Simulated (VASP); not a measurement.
Here is the system:

```
CELL_PARAMETERS angstrom
      0.00000     2.97972     2.97972
      2.97972     0.00000     2.97972
      2.97972     2.97972     0.00000
ATOMIC_POSITIONS crystal
  Cs 0.00000 0.00000 0.00000
  F  0.50000 0.50000 0.50000
```

These are PBEsol GGA, VASP's PBE PAW potentials (set 64) (plane waves; VASP) values and carry that method's errors. Run with 520 eV cut-off, 10×10×10 Γ-centred mesh, Gaussian smearing of 0.010 eV, potentials Cs_sv F.

Problem. Give the direction-averaged independent-particle dielectric function (no local fields, no excitons; a broadening of 0.1 eV leaves a tail below the gap, and fine structure carries the noise of the k-mesh).

Solution. 
| ħω (eV) | ε₁ | ε₂ |
|---|---|---|
| 0.00 | 2.61 | 0.00 |
| 0.40 | 2.61 | 0.00 |
| 0.80 | 2.62 | 0.00 |
| 1.30 | 2.63 | 0.00 |
| 1.70 | 2.64 | 0.01 |
| 2.10 | 2.67 | 0.01 |
| 2.60 | 2.70 | 0.01 |
| 3.00 | 2.73 | 0.01 |
| 3.50 | 2.79 | 0.01 |
| 3.90 | 2.84 | 0.01 |
| 4.30 | 2.91 | 0.02 |
| 4.80 | 3.02 | 0.03 |
| 5.20 | 3.14 | 0.04 |
| 5.70 | 3.38 | 0.10 |
| 6.10 | 3.56 | 0.44 |
| 6.50 | 3.69 | 0.41 |
| 7.00 | 3.80 | 0.75 |
| 7.40 | 3.81 | 1.15 |
| 7.80 | 3.83 | 1.23 |
| 8.30 | 3.14 | 1.57 |
| 8.70 | 3.02 | 1.67 |
| 9.20 | 3.02 | 1.72 |
| 9.60 | 2.43 | 2.10 |
| 10.00 | 2.59 | 1.55 |
| 10.50 | 3.53 | 1.25 |
| 10.90 | 4.30 | 1.78 |
| 11.40 | 4.36 | 3.40 |
| 11.80 | 2.65 | 4.81 |
| 12.20 | 1.12 | 4.50 |
| 12.70 | 1.22 | 3.46 |
| 13.10 | 1.33 | 2.70 |
| 13.60 | 1.34 | 3.36 |
ε₂ peaks at 9.5 eV (height 2.5), 11.7 eV (height 5.0); ε₁(0) averages 2.61, so the electronic refractive index below the gap tends to √2.61 = 1.61.

The compound is CsF in the rock salt structure. It was relaxed first.
